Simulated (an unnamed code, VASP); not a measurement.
# Mo2C: VASP beside the unnamed code, part 2 of 2

Wanted: the spread between two codes on one cell, functional and k mesh. The cell is taken from a series of runs on this material, whose earlier steps may have relaxed, scaled, displaced or heated it; both programs get it as it stands.

VASP 6.6.1 and the unnamed code.

So far: Starting point; VASP: zone-centre phonons, PBEsol.

## Step 3: unnamed code: zone-centre phonons, PBEsol

Level of this step: the unnamed code beside VASP: Kohn-Sham DFT, plane waves, PBEsol (unnamed code).

The unnamed code runs on its PAW soft_1 files.

The same cell, functional, mesh and smearing now go to the unnamed code, which takes its cutoff from its data sets.

Input file input.yaml:

```yaml
crystal:
  lattice:
    - [2.9302999378, 0.0, 0.0]
    - [-1.4651499689, 2.5633476634, 0.0]
    - [0.0, 0.0, 28.6]
  atoms:
    - { symbol: C, position: [0.0, 0.0, 0.3496503497] }
    - { symbol: Mo, position: [0.3328654884, 0.6657309767, 0.3908931952] }
    - { symbol: Mo, position: [0.6671345116, 0.3342690233, 0.3084075041] }
  periodic: [true, true, false]
kpoints:
  mp_grid: { grid: [18, 18, 1] }
hamiltonian:
  xc: pbesol
  pseudopotentials: { kind: paw, paw: { folder: soft_1 }, xc_functional: pbe }
scf:
  occupations: { method: methfessel_paxton, width: 0.2 }
output:
  eigenvalues: true
phonons:
  method: dfpt
```

Started as:

```
> dft run input.yaml --threads 4 --pin off --max-ram 16384MiB --backend cpu --events-out ev --progress --plain --runs-dir out
```

Numbers of over 12 decimals in the logs are rounded to 6 here.

Output:

```text
Warning: crystal.symmetry: narrowed to the stabiliser of the run's FFT grids — unitary ops 4 → 2. A phonons.method: dfpt run fills in the rows of the dynamical matrix that it does not solve by its symmetry operations, which is exact only for operations that map its FFT grids onto themselves: filled in by any other, the frequencies could depend on the order in which like atoms are typed, or, by more than the grids' own error, on where the crystal sits among the grids' points. Excluded: 2 operations. The run can therefore solve more perturbations, solve them on more k-points, or both, and cost more. [rest of the remark cut]
Engine: dft, aarch64-unknown-linux-gnu
Pseudopotentials: kind: paw
Pseudopotential: C, paw, valence charge 4, recommended cutoff 420 eV (normal), soft_1/C.paw
Pseudopotential: Mo, paw, valence charge 14, recommended cutoff 420 eV (normal), soft_1/Mo.paw
Functional definition: PBEsol
  exchange = pbesol_x
  correlation = pbesol_c
Crystal: 3 atoms, lattice volume = 214.825 Å³
Basis set: ecut = 420 eV, 4135 PW (Γ), exchange–correlation on 40×40×384 points (8 copies of the dense FFT grid, shifted against one another)
Bands: 20, of which v1, the nominal top of the filled ones, is band 16 counted from 1 (15 counted from 0)
Symmetry: 4 space group operations
k-points: 91 of 324 (irreducible under 2 space group operations, time reversal used)
Non-local potential: C, projectors of the file, l = 0: 2, l = 1: 2, l = 2: 1
Non-local potential: Mo, projectors of the file, l = 0: 3, l = 1: 2, l = 2: 2, l = 3: 1
PAW form: soft (Blöchl's): semilocal exchange-correlation on the pseudo side does not see the compensation charge
PAW frozen core: C, regenerated for the run's functional, and the local potential with it (the file was generated under x = pbe(κ = 0.804, μ = 0.219515), c = pbe(β = 0.066725))
PAW frozen core: Mo, regenerated for the run's functional, and the local potential with it (the file was generated under x = pbe(κ = 0.804, μ = 0.219515), c = pbe(β = 0.066725))
PAW one-centre angular grid: C, 110 points (default); XC on 64 Gauss nodes
PAW one-centre angular grid: Mo, 590 points (default); XC on 64 Gauss nodes
Initial density: superposition of atomic densities (neutral atoms: chi_scale 0, normalization atom)
Initial wavefunctions: pseudopotential atomic-orbital guess
Functional: x = pbesol(κ = 0.804, μ = 0.123457), c = pbesol(β = 0.046)
SCF iter   1: F=—  HF=-10044.181670 eV  |F-HF|=—  |Δ(HF+E_count)|=         —  Δρ=7.25e-2  dr2=2.19e1  ethr=3.10e-3  ⟨swp⟩=11.9  Hψ=33448  notcnv=0
automatic band count: the SCF goes on with 24 bands, as 20 were too few: they end inside the smearing window of the response
preconditioner: auto → LDOS  [metal: Δε(μ)=0.029 eV  Ē_g=9.255 eV  σ=0.200 eV  W_gap=0.12  n_scr=18 (ndim 8)  ℏωp=10.1 eV  f_vac=0.746  D(μ)=2.96/eV (n_scr^D=14)  β→1.0]
SCF iter   2: F=—  HF=-10040.120888 eV  |F-HF|=—  |Δ(HF+E_count)|=    4.06e0  S|Δr|=    0.00e0  Δρ=3.59e-2  dr2=4.75e0  ethr=3.10e-3  ⟨swp⟩=5.4  Hψ=7528  notcnv=0  defer=241
SCF iter   3: F=—  HF=-10039.190230 eV  |F-HF|=—  |Δ(HF+E_count)|=   9.31e-1  S|Δr|=    0.00e0  Δρ=7.93e-3  dr2=2.46e-1  ethr=3.10e-3  ⟨swp⟩=5.1  Hψ=7466  notcnv=0  defer=214
SCF iter   4: F=—  HF=-10039.122864 eV  |F-HF|=—  |Δ(HF+E_count)|=   6.74e-2  S|Δr|=    0.00e0  Δρ=1.81e-3  dr2=7.43e-3  ethr=7.70e-4  ⟨swp⟩=3.4  Hψ=5276  notcnv=0  defer=224
SCF iter   5: F=—  HF=-10039.124662 eV  |F-HF|=—  |Δ(HF+E_count)|=   1.80e-3  S|Δr|=    0.00e0  Δρ=4.89e-4  dr2=5.21e-4  ethr=2.32e-5  ⟨swp⟩=3.9  Hψ=4691  notcnv=0  defer=224
SCF iter   6: F=—  HF=-10039.124769 eV  |F-HF|=—  |Δ(HF+E_count)|=   1.06e-4  S|Δr|=    0.00e0  Δρ=1.39e-4  dr2=4.36e-5  ethr=1.63e-6  ⟨swp⟩=4.0  Hψ=4371  notcnv=0  defer=224
SCF iter   7: F=—  HF=-10039.124802 eV  |F-HF|=—  |Δ(HF+E_count)|=   3.38e-5  S|Δr|=    0.00e0  Δρ=3.57e-5  dr2=4.84e-6  ethr=1.36e-7  ⟨swp⟩=3.7  Hψ=4452  notcnv=0  defer=224
SCF iter   8: F=—  HF=-10039.124803 eV  |F-HF|=—  |Δ(HF+E_count)|=   2.94e-7  S|Δr|=    0.00e0  Δρ=9.68e-6  dr2=3.13e-7  ethr=1.51e-8  ⟨swp⟩=3.9  Hψ=4248  notcnv=0  defer=224
SCF iter   9: F=—  HF=-10039.124942 eV  |F-HF|=—  |Δ(HF+E_count)|=   1.39e-4  S|Δr|=    0.00e0  Δρ=2.77e-6  dr2=2.09e-8  ethr=9.80e-10  ⟨swp⟩=4.0  Hψ=5080  notcnv=0  defer=224
SCF iter  10: F=—  HF=-10039.124942 eV  |F-HF|=—  |Δ(HF+E_count)|=   1.55e-8  S|Δr|=    0.00e0  Δρ=4.50e-7  dr2=1.10e-9  ethr=6.53e-11  ⟨swp⟩=4.0  Hψ=4797  notcnv=0  defer=224
SCF iter  11: F=—  HF=-10039.124942 eV  |F-HF|=—  |Δ(HF+E_count)|=   4.46e-9  S|Δr|=    0.00e0  Δρ=1.10e-7  dr2=3.48e-11  ethr=3.45e-12  ⟨swp⟩=3.5  Hψ=4073  notcnv=0  defer=224
SCF iter  12: F=-10039.124942 eV  HF=-10039.124942 eV  |F-HF|=2.36e-11  |Δ(HF+E_count)|=  2.13e-10  S|Δr|=    0.00e0  Δρ=4.13e-8  dr2=3.72e-12  ethr=1.00e-12  ⟨swp⟩=26.1  Hψ=22182  notcnv=0
SCF 1 converged in 12 iterations: F = -10039.124942 eV  dr2 = 3.72e-12
  greatest PAW one-centre occupation: 0.999 electrons in one spin orbital (limit 2), on the Mo atom at site 2 (counted from 0), in its partial waves of l = 0
DFPT response loops at Γ: preconditioner auto → none (partly filled bands, converged f_vac=0.754); β = 0.50; Broyden in place of MSR1
SCF converged after 12 iterations
Stability not checked: this state was not tested for a lower state beside it, because cold or Methfessel-Paxton smearing, or corrected tetrahedra, fill the levels in a way that the test cannot read (fill_not_monotonic; see scf.lower_state_search)
Free energy (F): -10039.124942 eV
Harris-Foulkes:  -10039.124942 eV  (|F-HF|=2.36e-11)
Internal energy: -10039.131792 eV  (E = F + TS)
E sigma→0 (E₀):  -10039.126654 eV
Entropy (-TS):   0.006850 eV (2.283 meV/atom)
Fermi energy:    -5.027803 eV
--- Per-component energies (eV) ---
  E_band       = -900.452856
  E_kinetic    = 931.251114
  E_local      = -72943.272517  (includes V_loc(G=0)·N_el)
  E_nonlocal   = 325.128667
  E_hartree    = 35805.125665
  E_xc         = -395.796504
  E_vxc        = -494.442932  (∫ρ·V_xc dr)
  E_paw        = -6404.710488  (= ΣΔE_a)
  E_vpaw       = -329.368583  (= ΣTr[D̂ρ^β])
  E_aug_tail   = 0.000126  (compensation charges beyond the density's cutoff)
  E_ewald      = 32642.702444
  E_core_change = 0.439700  (= ΣΔE_core)
  E_smearing   = 0.006850  (= −TS)
  E_closure    = -0.000000  (closes the sum)
  Σ components = -10039.124942   (vs F -10039.124942, Δ=0.00e0)
--- Band table (eV; the first three rows and the last of 91) ---
  k-point 0: bands = [... 12 lower, -7.3264, -6.4461, -6.2855, -5.7212, -5.6518, -4.7835, -4.7470, -3.7810, ... 4 higher]
  k-point 1: bands = [... 12 lower, -7.3041, -6.6057, -6.2134, -5.7913, -5.6039, -4.7975, -4.7920, -3.7062, ... 4 higher]
  k-point 2: bands = [... 12 lower, -7.2957, -6.9001, -6.0741, -6.0061, -5.5075, -4.8489, -4.6984, -3.4981, ... 4 higher]
  k-point 90: bands = [... 12 lower, -7.7243, -6.9727, -6.2875, -5.2914, -4.1700, -3.2442, -2.4025, -2.1585, ... 4 higher]
  ° read free of the cell's end (the report's vacuum.weakly_bound_levels)
--- Phonons (Γ-DFPT): 9 representative perturbations + reference, on 91 of 324 k-points (Σ response iterations 45) ---
  ASR residual: 9.105e-5 → 0.000e0 eV/Å²; symmetrization residual: 4.757e-6 eV/Å²
  The last average, over the group as it would stand without the narrowing to the FFT grids, took up to 8.808e-7 eV/Å² of the zone centre's force constants
  ASR residual per site (eV/Å²): 9.11e-5 3.67e-5 3.77e-5
  Γ frequencies (cm⁻¹): 0.00 0.00 0.00 161.23 167.04 218.52 638.51 651.21 676.48
  non-analytic LO–TO correction: not included (Born effective charges unavailable; polar crystals: no LO–TO splitting at Γ)
```

Elapsed: 99 s, on 4 threads of Arm Neoverse V2, shared host; peak memory 1.5 GiB.

## Step 4: Side by side

Known differences besides the potentials themselves: the unnamed code cuts the interaction across the vacuum, VASP repeats the sheet without a dipole correction; the cutoff is 420 eV in the unnamed code and 600 eV in VASP; the unnamed code makes its cores anew for this functional, VASP keeps those of its PBE data sets. Total energies have different zeros and are not compared.

The two programs side by side:

| quantity | unnamed code | VASP | difference |
| --- | --- | --- | --- |
| optical mode 1 (cm⁻¹) | 161.2 | 161.6 | -0.20 % |
| optical mode 2 (cm⁻¹) | 167.0 | 167.3 | -0.15 % |
| optical mode 3 (cm⁻¹) | 218.5 | 219.4 | -0.41 % |
| optical mode 4 (cm⁻¹) | 638.5 | 639.1 | -0.09 % |
| optical mode 5 (cm⁻¹) | 651.2 | 651.9 | -0.11 % |
| optical mode 6 (cm⁻¹) | 676.5 | 676.9 | -0.06 % |

Modes are paired by rising frequency, not by their patterns, so a pair may set unlike modes beside each other; they are those without the splitting of longitudinal modes. Where the cell holds vacuum, a pressure given here is an average over it and none of the material.

## Step 5: Results

```json
{
  "r.m.s. difference of the optical zone-centre modes, each program's sorted by frequency (zone-centre phonons, PBEsol)": "0.58 cm⁻¹"
}
```

**Reading.** The r.m.s. difference of the optical zone-centre modes, each program's sorted by frequency is 0.58 cm⁻¹ (zone-centre phonons, PBEsol). How closely two codes agree says nothing of how well the functional describes the real material.

[Lines on the potential files, build, host, timing and source positions are cut from VASP's logs without a mark.]

[Logs are printed without paths, hosts, clocks, repeated set-up lines and the standing remarks that a program may print on its own settings, such as how far it seeks lower states.]

[Hosts, paths, dates, database ids (printed as entryN), source tags and the programs' standing remarks are cut or masked in the printed files.]

[VASP runs that did not converge can be left out without a line of their own.]
